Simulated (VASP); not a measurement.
Consider the following.

```
CELL_PARAMETERS angstrom
      0.00000     8.53792     8.53792
      8.53792     0.00000     8.53792
      8.53792     8.53792     0.00000
ATOMIC_POSITIONS crystal
  Mg 0.00000 0.00000 0.00000
  Mg 0.00000 0.00000 0.33333
  Mg 0.00000 0.00000 0.66667
  Mg 0.00000 0.33333 0.00000
  Mg 0.00000 0.33333 0.33333
  Mg 0.00000 0.33333 0.66667
  Mg 0.00000 0.66667 0.00000
  Mg 0.00000 0.66667 0.33333
  Mg 0.00000 0.66667 0.66667
  Mg 0.33333 0.00000 0.00000
  Mg 0.33333 0.00000 0.33333
  Mg 0.33333 0.00000 0.66667
  Mg 0.33333 0.33333 0.00000
  Mg 0.33333 0.33333 0.33333
  Mg 0.33333 0.33333 0.66667
  Mg 0.33333 0.66667 0.00000
  Mg 0.33333 0.66667 0.33333
  Mg 0.33333 0.66667 0.66667
  Mg 0.66667 0.00000 0.00000
  Mg 0.66667 0.00000 0.33333
  Mg 0.66667 0.00000 0.66667
  Mg 0.66667 0.33333 0.00000
  Mg 0.66667 0.33333 0.33333
  Mg 0.66667 0.33333 0.66667
  Mg 0.66667 0.66667 0.00000
  Mg 0.66667 0.66667 0.33333
  Mg 0.66667 0.66667 0.66667
  S  0.25000 0.25000 0.25000
  S  0.25000 0.25000 0.58333
  S  0.25000 0.25000 0.91667
  S  0.25000 0.58333 0.25000
  S  0.25000 0.58333 0.58333
  S  0.25000 0.58333 0.91667
  S  0.25000 0.91667 0.25000
  S  0.25000 0.91667 0.58333
  S  0.25000 0.91667 0.91667
  S  0.58333 0.25000 0.25000
  S  0.58333 0.25000 0.58333
  S  0.58333 0.25000 0.91667
  S  0.58333 0.58333 0.25000
  S  0.58333 0.58333 0.58333
  S  0.58333 0.58333 0.91667
  S  0.58333 0.91667 0.25000
  S  0.58333 0.91667 0.58333
  S  0.58333 0.91667 0.91667
  S  0.91667 0.25000 0.25000
  S  0.91667 0.25000 0.58333
  S  0.91667 0.25000 0.91667
  S  0.91667 0.58333 0.25000
  S  0.91667 0.58333 0.58333
  S  0.91667 0.58333 0.91667
  S  0.91667 0.91667 0.25000
  S  0.91667 0.91667 0.58333
  S  0.91667 0.91667 0.91667
```

Level of theory: PBE GGA, VASP's PBE PAW potentials (set 64) (plane waves; VASP). Run with PREC = Normal, LREAL = Auto, EDIFF = 1E-5, 400 eV cut-off, 1×1×1 Γ-centred mesh, Gaussian smearing of 0.050 eV, potentials Mg S.

The supercell is sampled at Γ alone, which is coarse: total energies, pressure and levels can be off, energies of defects by several tenths of an eV.

**Question.** Predict the energy per atom (σ→0).

**Answer.** 
| Item | Value |
|---|---|
| energy per atom (σ→0) | -4.192 eV/atom |

Only differences to runs with the same potentials and settings are physical.

The cell is a supercell, built from a database entry that may be metastable or hypothetical.
